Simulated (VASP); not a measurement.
Consider the following.

```xyz
2
Lattice="0.0000 3.2823 3.2823 3.2823 0.0000 3.2823 3.2823 3.2823 0.0000" Properties=species:S:1:pos:R:3 pbc="T T T"
Sn     0.0000     0.0000     0.0000
Sn     1.6412     1.6412     1.6412
```

Computed with r2SCAN meta-GGA, VASP's PBE PAW potentials (set 64) (plane waves; VASP 6.6.1). Run with 480 eV cut-off, 10×10×10 Γ-centred mesh, first-order Methfessel-Paxton smearing of 0.10 eV, potentials Sn_d.

Unless said otherwise, spin-orbit coupling is left out, though it shifts the bands of the heavy elements here.

**Question.** Predict the energy per atom (σ→0), band gap (on the k-mesh) with the smallest direct gap where there is one.

**Answer.** 
```yaml
band gap (on the k-mesh): none (metal, semimetal or under 0.01 eV)
energy per atom (σ→0): -24.747 eV/atom
```

Total energies compare only between runs with the same potentials, cut-off and functional.

The compound is Sn in the diamond structure, grey tin, stable below 13 °C. It was relaxed first.
